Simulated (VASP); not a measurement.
# C20N (a cell with a defect) in VASP: single point with PBE0

Aim: the single point of C20N (a cell with a defect) with PBE0.

All numbers are computed with VASP 6.6.1; they aren't measurements. Logs are shortened: lines on timing, memory, paths and dates and some standing lists are left out, and cuts for length are marked.

**1. The cell of the first run**

The cell holds a defect, 63 atoms: a = 7.108 Å, b = 7.108 Å, c = 7.108 Å, α = 90.00°, β = 90.00°, γ = 90.00°.

**2. Single point, PBE0, collinear spin**

Contents of POSCAR:

```
C20N
1.0
    7.1076060000      0.0000000000      0.0000000000
    0.0000000000      7.1076060000      0.0000000000
    0.0000000000      0.0000000000      7.1076060000
C N
60 3
Direct
    0.0004962655     -0.0009687266     -0.0002755386
    0.0024537604      0.2498235558      0.2505167151
    0.2512885437      0.0009887626      0.2505167397
    0.2512885849      0.2498235568      0.0016819569
    0.1258466975      0.1243816789      0.1250748453
    0.1283230522      0.3767929025      0.3774860991
    0.3782578873      0.1268581370      0.3774860937
    0.3782578768      0.3767929054      0.1275513585
    0.0014590658     -0.0000058869      0.5004265947
   -0.0007495949      0.2494575591      0.7491400061
    0.2509225747     -0.0022145421      0.7491399537
    0.2523334953      0.2508685107      0.5054430414
    0.1242034006      0.1227384321      0.6246883890
    0.1242397804      0.3739594096      0.8759564666
    0.3754244846      0.1227748122      0.8759564072
    0.0014590425      0.4997333912      0.0006873138
   -0.0007495239      0.7484467416      0.2501508321
    0.2523335331      0.5047498358      0.2515617488
    0.2509225502      0.7484467807     -0.0015213180
    0.1242033983      0.6239951371      0.1234316493
    0.1242398226      0.8752632646      0.3746527104
    0.3754244546      0.8752632322      0.1234680401
    0.0002334816      0.4995008748      0.5001940501
    0.0022030647      0.7487303651      0.7494235199
    0.2527299809      0.4946932120      0.7482849160
    0.2527300518      0.7475916770      0.4953864317
    0.1282823582      0.6215543675      0.6222476015
    0.1258343573      0.8732950318      0.8739882366
    0.3776284171      0.6225554432      0.8723748368
    0.3776284394      0.8716815964      0.6232487311
    0.5011984061     -0.0000059184      0.0006872929
    0.5062148936      0.2508685385      0.2515617738
    0.7499118493     -0.0022145468      0.2501507505
    0.7499117869      0.2494576070     -0.0015213336
    0.6254602403      0.1227384225      0.1234316384
    0.8767282324      0.1227748871      0.3746526117
    0.8767282010      0.3739594532      0.1234680477
    0.5009658462     -0.0012315128      0.5001940750
    0.4961582032      0.2512650588      0.7482848921
    0.7501952692      0.0007381446      0.7494234909
    0.7490567028      0.2512650362      0.4953864093
    0.6230193942      0.1268174340      0.6222475460
    0.6240205145      0.3761634498      0.8723748105
    0.8747600201      0.1243693099      0.8739882458
    0.8731465798      0.3761634533      0.6232487119
    0.5009658874      0.4995008413     -0.0005382566
    0.4961582844      0.7475916844      0.2519582645
    0.7490566316      0.4946931545      0.2519583164
    0.7501953453      0.7487303156      0.0014313443
    0.6230193863      0.6215543847      0.1275106431
    0.6240205389      0.8716816544      0.3768566441
    0.8731465091      0.6225555142      0.3768566419
    0.8747601114      0.8732949801      0.1250625681
    0.5051621687      0.7477343643      0.7484276554
    0.7491993933      0.5036972124      0.7484275972
    0.7491993495      0.7477344198      0.5043904025
    0.6347842854      0.6333193807      0.6340125617
    0.6244947753      0.8755746444      0.8762678884
    0.8770396781      0.6230297857      0.8762678893
    0.8770396230      0.8755747025      0.6237229636
    0.3624782856      0.3610133516      0.6370692574
    0.3624783654      0.6363760853      0.3617065760
    0.6378411766      0.3610132260      0.3617064586
```

Contents of INCAR.step1:

```
SYSTEM = C20N
  PREC = Accurate
  ENCUT = 520
  EDIFF = 1E-5
  ISMEAR = -1
  SIGMA = 0.01
  LREAL = Auto
  LASPH = .TRUE.
  NELM = 150
  ALGO = Normal
  ISIF = 2
  LWAVE = .TRUE.
  ISPIN = 2
  MAGMOM = 0 0 0 0 0 0 0 0 0 0 0 0 0 0 0 0 0 0 0 0 0 0 0 0 0 0 0 0 0.01 0.01 0 0 0 0 0 0 0 0 0 0 0 0 0.01 0 0.01 0 0 0 0 0 0.01 0.01 0 -0.01 -0.01 -0.01 0.36 0.03 0.03 0.03 0.02 0.02 0.02
  LORBIT = 11
  NUPDOWN = 1.0
  GGA = PE
  NBANDS = 168
  LUSENCCL = .FALSE.
```

Contents of INCAR.step2:

```
SYSTEM = C20N
  PREC = Accurate
  ENCUT = 520
  EDIFF = 1E-7
  ISMEAR = -1
  SIGMA = 0.01
  LREAL = Auto
  LASPH = .TRUE.
  NELM = 150
  ALGO = Normal
  ISIF = 2
  LWAVE = .FALSE.
  LCHARG = .TRUE.
  ISPIN = 2
  MAGMOM = 0 0 0 0 0 0 0 0 0 0 0 0 0 0 0 0 0 0 0 0 0 0 0 0 0 0 0 0 0.01 0.01 0 0 0 0 0 0 0 0 0 0 0 0 0.01 0 0.01 0 0 0 0 0 0.01 0.01 0 -0.01 -0.01 -0.01 0.36 0.03 0.03 0.03 0.02 0.02 0.02
  LORBIT = 11
  NUPDOWN = 1.0
  GGA = PE
  LHFCALC = .TRUE.
  AEXX = 0.25
  PRECFOCK = Fast
  LELF = .TRUE.
  LVHAR = .TRUE.
  ISTART = 1
  NBANDS = 168
  LUSENCCL = .FALSE.
```

Contents of KPOINTS:

```
Automatic mesh
0
G
  1 1 1
  0 0 0
```

Potentials or basis: VASP PAW PBE potentials, release 64 (C, N).

Started as:

```sh
> cat potpaw_PBE.64/C/POTCAR potpaw_PBE.64/N/POTCAR > POTCAR
> cp INCAR.step1 INCAR
> mpirun -np 1 vasp_gam > vasp.out
> cp INCAR.step2 INCAR
> mpirun -np 1 vasp_gam > vasp.out
```

OUTCAR:

```text
SYSTEM = C20N
   PREC = Accurate
   ENCUT = 520
   EDIFF = 1E-7
   ISMEAR = -1
   LREAL = Auto
   LASPH = .TRUE.
   NELM = 150
   ISIF = 2
   ISPIN = 2
   LORBIT = 11
   NUPDOWN = 1.0
   GGA = PE
   LHFCALC = .TRUE.
   AEXX = 0.25
   PRECFOCK = Fast
   ISTART = 1

 ion  position               nearest neighbor table
   1  0.000  0.999  1.000-   5 1.54  44 1.55  53 1.55  28 1.55
   2  0.002  0.250  0.251-   5 1.54  36 1.55  37 1.55   6 1.56
   3  0.251  0.001  0.251-   5 1.54  22 1.55  21 1.55   7 1.56
   4  0.251  0.250  0.002-   5 1.54  14 1.55  15 1.55   8 1.56
   5  0.126  0.124  0.125-   4 1.54   3 1.54   2 1.54   1 1.54
   6  0.128  0.377  0.377-  23 1.53  18 1.55  12 1.55   2 1.56
[... 48 lines left out ...]
  55  0.749  0.504  0.748-  57 1.47  59 1.54  45 1.55  43 1.55
  56  0.749  0.748  0.504-  57 1.47  60 1.54  51 1.55  52 1.55
  57  0.635  0.633  0.634-  54 1.47  56 1.47  55 1.47
  58  0.624  0.876  0.876-  31 1.53  54 1.54  49 1.55  40 1.55
  59  0.877  0.623  0.876-  16 1.53  55 1.54  49 1.55  24 1.55
  60  0.877  0.876  0.624-   9 1.53  56 1.54  40 1.55  24 1.55
  61  0.362  0.361  0.637-  12 1.45  25 1.46  39 1.46
  62  0.362  0.636  0.362-  18 1.45  26 1.46  47 1.46
  63  0.638  0.361  0.362-  32 1.45  48 1.46  41 1.46

  LATTYP: Found a simple cubic cell.
 ALAT       =     7.1076060000

  Lattice vectors:

 A1 = (   7.1076060000,   0.0000000000,   0.0000000000)
 A2 = (   0.0000000000,   7.1076060000,   0.0000000000)
 A3 = (   0.0000000000,   0.0000000000,   7.1076060000)

Analysis of symmetry for initial positions (statically):
=====================================================================
 Subroutine PRICEL returns:
 Original cell was already a primitive cell.

 Routine SETGRP: Setting up the symmetry group for a
 simple cubic supercell.

 Subroutine GETGRP returns: Found  6 space group operations
 (whereof  1 operations were pure point group operations)
 out of a pool of 48 trial point group operations.

The static configuration has the point symmetry C_1 .
 The point group associated with its full space group is C_3v.

Analysis of symmetry for dynamics (positions and initial velocities):
=====================================================================
 Subroutine PRICEL returns:
 Original cell was already a primitive cell.

 Routine SETGRP: Setting up the symmetry group for a
 simple cubic supercell.

 Subroutine GETGRP returns: Found  6 space group operations
 (whereof  1 operations were pure point group operations)
 out of a pool of 48 trial point group operations.

The dynamic configuration has the point symmetry C_1 .
 The point group associated with its full space group is C_3v.

Analysis of structural, dynamic, and magnetic symmetry:
=====================================================================
 Subroutine PRICEL returns:
 Original cell was already a primitive cell.

 Routine SETGRP: Setting up the symmetry group for a
 simple cubic supercell.

 Subroutine GETGRP returns: Found  6 space group operations
 (whereof  1 operations were pure point group operations)
 out of a pool of 48 trial point group operations.

The overall configuration has the point symmetry C_1 .
 The point group associated with its full space group is C_3v.

 Subroutine INISYM returns: Found  6 space group operations
 (whereof  1 operations are pure point group operations),
 and found     1 'primitive' translations

----------------------------------------------------------------------------------------

[... 199 lines left out ...]
   TEBEG  =    0.0;   TEEND  =   0.0 temperature during run
   PSTRESS=    0.0 pullay stress
   NELECT =     255.0000    total number of electrons
   NUPDOWN=       1.0000    fix difference up-down
   EMIN   =  10.00;   EMAX   =-10.00  energy-range for DOS
   EFERMI =   0.00;   METHOD = LEGACY
   ISMEAR =    -1;   SIGMA  =   0.01  broadening in eV -4-tet -1-fermi 0-gaus
   EFERMI_NEDOS =   21; number of points for ismear=-14 and -15
   IALGO  =     38    algorithm
   IMIX   =      1    mixing-type and parameters
     AMIX     =   0.40;   BMIX     =  1.00
     AMIX_MAG =   1.60;   BMIX_MAG =  1.00
  volume/ion in A,a.u.               =       5.70        38.46
  Fermi-wavevector in a.u.,A,eV,Ry     =   1.460601  2.760135 29.026054  2.133355
  Thomas-Fermi vector in A             =   2.577031
   LORBIT       =     11    0 simple, 1 ext, 2 COOP (PROOUT), +10 PAW based schemes
   GGA     = PE    functional components
   LHFCALC =     T    Hartree Fock is set to
   PRECFOCK=fast      Normal, Fast or Accurate (Low or Medium for compatibility)
   ENCUT4O =  -1.0   cutoff for four orbital integrals eV
   NKREDX  =     1    reduce k-point grid by
   NKREDY  =     1    reduce k-point grid by
   NKREDZ  =     1    reduce k-point grid by
   AEXX    =    0.2500 exact exchange contribution
   HFSCREEN=    0.0000 screening length (either q_TF or 0.3 A-1)
   HFSCREENC=   0.0000 screening length for correlation (either q_TF or 0.3 A-1)
   ENCUTFOCK=  -1.0 apply spherical cutoff to Coloumb kernel
   IVDW    =     0    specifies the selected vdW correction
   LEPSILON=     F    determine dielectric tensor
   LRPA    =     F    only Hartree local field effects (RPA)
 spin polarized calculation
  energy-cutoff  :      520.00
  volume of cell :      359.06
 maximum number of plane-waves:      4886
 NGX is ok and might be reduce to    54
  NGX = 28; NGY = 28; NGZ = 28

 number of electron     254.9999992 magnetization       1.0000000

 Free energy of the ion-electron system (eV)
  ---------------------------------------------------
  ext. energy  EPLUGINS =         0.00000000
  ---------------------------------------------------
  free energy    TOTEN  =      -689.83028364 eV

  energy without entropy =     -689.83028364  energy(sigma->0) =     -689.83028364

 E-fermi :   9.2153     XC(G=0): -10.3634

 val. band max:        9.1962455698   @ k =   0.0000   0.0000   0.0000
 cond. band min:      12.9785053862   @ k =   0.0000   0.0000   0.0000
 fundamental gap:      3.7822598164
 Fermi energy:         9.4807788500

 spin component 1

 k-point     1 :       0.0000    0.0000    0.0000
  band No.  band energies     occupation
      1     -15.4019      1.00000
      2     -13.6562      1.00000
      3     -13.6562      1.00000
      4     -13.1668      1.00000
      5     -12.6848      1.00000
      6     -12.6848      1.00000
[... 131 lines left out ...]
    138      15.5139      0.00000
    139      15.6525      0.00000
 Fermi energy:         9.2153470851

 spin component 2

 k-point     1 :       0.0000    0.0000    0.0000
  band No.  band energies     occupation
      1     -15.3817      1.00000
      2     -13.6367      1.00000
      3     -13.6366      1.00000
      4     -13.1322      1.00000
      5     -12.6735      1.00000
      6     -12.6735      1.00000
[... 131 lines left out ...]
    138      15.5247      0.00000
    139      15.6936      0.00000
 [bands above 139 left out]

------------------------ aborting loop because EDIFF is reached ----------------------------------------

  FORCE on cell =-STRESS in cart. coord.  units (eV):
  Direction    XX          YY          ZZ          XY          YZ          ZX
  --------------------------------------------------------------------------------------
  -------------------------------------------------------------------------------------
  Total       -4.7773098     -4.7773098     -4.7773098     -2.2700929     -2.2700929     -2.2700929
  in kB      -21.3168951    -21.3168951    -21.3168951    -10.1294105    -10.1294105    -10.1294105
  external PRESSURE =     -21.3168951 kB  Pullay stress =       0.0000000 kB

 VOLUME and BASIS-vectors are now :
 -----------------------------------------------------------------------------
  energy-cutoff  :      520.00
  volume of cell :      359.06
      direct lattice vectors                 reciprocal lattice vectors
     7.107606000  0.000000000  0.000000000     0.140694349  0.000000000  0.000000000
     0.000000000  7.107606000  0.000000000     0.000000000  0.140694349  0.000000000
     0.000000000  0.000000000  7.107606000     0.000000000  0.000000000  0.140694349

 POSITION                                       TOTAL-FORCE (eV/Angst)
 -----------------------------------------------------------------------------------
      0.00353      7.10072      7.10565        -0.062489     -0.062489     -0.062489
      0.01744      1.77565      1.78057        -0.056742     -0.122583     -0.122583
      1.78606      0.00703      1.78057        -0.122583     -0.056742     -0.122583
      1.78606      1.77565      0.01195        -0.122583     -0.122583     -0.056742
      0.89447      0.88406      0.88898         0.155220      0.155220      0.155220
      0.91207      2.67810      2.68302         0.086289      0.052618      0.052618
[... 55 lines left out ...]
      2.57635      4.52311      2.57087         0.692117      0.078076      0.692117
      4.53352      2.56594      2.57087         0.078076      0.692117      0.692117
 -----------------------------------------------------------------------------------
    total drift:                               -0.011326     -0.010854     -0.010976

  FREE ENERGIE OF THE ION-ELECTRON SYSTEM (eV)
  ---------------------------------------------------
  free  energy   TOTEN  =      -689.8302836407 eV

  energy  without entropy=     -689.8302836407  energy(sigma->0) =     -689.83028364

 total charge

# of ion       s       p       d       tot
------------------------------------------
    1        0.827   1.754   0.000   2.581
    2        0.827   1.749   0.000   2.576
    3        0.827   1.749   0.000   2.576
    4        0.827   1.749   0.000   2.576
    5        0.831   1.765   0.000   2.596
    6        0.828   1.750   0.000   2.578
[... 55 lines left out ...]
   62        1.201   2.752   0.000   3.953
   63        1.201   2.752   0.000   3.953
--------------------------------------------------
tot         53.382 113.550   0.000 166.931

 magnetization (x)

# of ion       s       p       d       tot
------------------------------------------
    1       -0.000   0.000   0.000   0.000
    2        0.000  -0.000   0.000   0.000
    3        0.000  -0.000   0.000   0.000
    4        0.000  -0.000   0.000   0.000
    5        0.000   0.001   0.000   0.001
    6        0.000   0.001   0.000   0.001
[... 55 lines left out ...]
   62        0.003   0.023   0.000   0.026
   63        0.003   0.023   0.000   0.026
--------------------------------------------------
tot          0.071   0.577   0.000   0.648
```

Wall time 5.2 min (1 × NVIDIA H100 80GB with 1 thread of Intel Xeon Platinum 8481C at 2.70GHz (Sapphire Rapids), shared host); peak memory 1.4 GiB.

Results:

- Free energy: -689.8303 eV
- Pressure: -2.1 GPa
- Largest force: 1.410 eV/Å
- Net moment: 1.00 μB per cell
- Site moments: C +0.00, +0.01, -0.00, -0.02, +0.45, +0.03 (each value once); N +0.03 μB
- Valence electrons inside the program's atomic spheres: C 2.58, 2.60, 2.62, 2.55, 2.61, 2.59, 2.54 (each value once); N 3.95

Forces in eV/Å, atoms in the order of the input:
```
C   -0.062 -0.062 -0.062
C   -0.057 -0.123 -0.123
C   -0.123 -0.057 -0.123
C   -0.123 -0.123 -0.057
C    0.155  0.155  0.155
C    0.086  0.053  0.053
C    0.053  0.086  0.053
C    0.053  0.053  0.086
C   -0.376 -0.376 -0.463
C   -0.130 -0.101  0.041
C   -0.101 -0.130  0.041
C   -0.256 -0.256 -0.120
C    0.180  0.180  0.061
C    0.211  0.371  0.096
C    0.371  0.211  0.096
C   -0.376 -0.463 -0.376
C   -0.130  0.041 -0.101
C   -0.256 -0.120 -0.256
C   -0.101  0.041 -0.130
C    0.180  0.061  0.180
C    0.211  0.096  0.371
C    0.371  0.096  0.211
C    0.058 -0.110 -0.110
C    0.008 -0.058 -0.058
C   -0.457 -0.426  0.179
C   -0.457  0.179 -0.426
C    0.165  0.064  0.064
C    0.111  0.127  0.127
C    0.041  0.001  0.110
C    0.041  0.110  0.001
C   -0.463 -0.376 -0.376
C   -0.120 -0.256 -0.256
C    0.041 -0.130 -0.101
C    0.041 -0.101 -0.130
C    0.061  0.180  0.180
C    0.096  0.211  0.371
C    0.096  0.371  0.211
C   -0.110  0.058 -0.110
C   -0.426 -0.457  0.179
C   -0.058  0.008 -0.058
C    0.179 -0.457 -0.426
C    0.064  0.165  0.064
C    0.001  0.041  0.110
C    0.127  0.111  0.127
C    0.110  0.041  0.001
C   -0.110 -0.110  0.058
C   -0.426  0.179 -0.457
C    0.179 -0.426 -0.457
C   -0.058 -0.058  0.008
C    0.064  0.064  0.165
C    0.001  0.110  0.041
C    0.110  0.001  0.041
C    0.127  0.127  0.111
C   -1.410  0.007  0.007
C    0.007 -1.410  0.007
C    0.007  0.007 -1.410
C    0.682  0.682  0.682
C    0.574 -0.070 -0.070
C   -0.070  0.574 -0.070
C   -0.070 -0.070  0.574
N    0.692  0.692  0.078
N    0.692  0.078  0.692
N    0.078  0.692  0.692
```

Stress tensor (GPa, compression positive):
```
-2.13 -1.01 -1.01
-1.01 -2.13 -1.01
-1.01 -1.01 -2.13
```

Caveat: the k points lie up to 0.88 Å⁻¹ apart, too coarse for converged energies, forces and pressures; the PAW data sets were made with another functional, which shifts forces and pressure a little; the total moment is fixed, so each spin has its own Fermi level and the state may be an excited one.
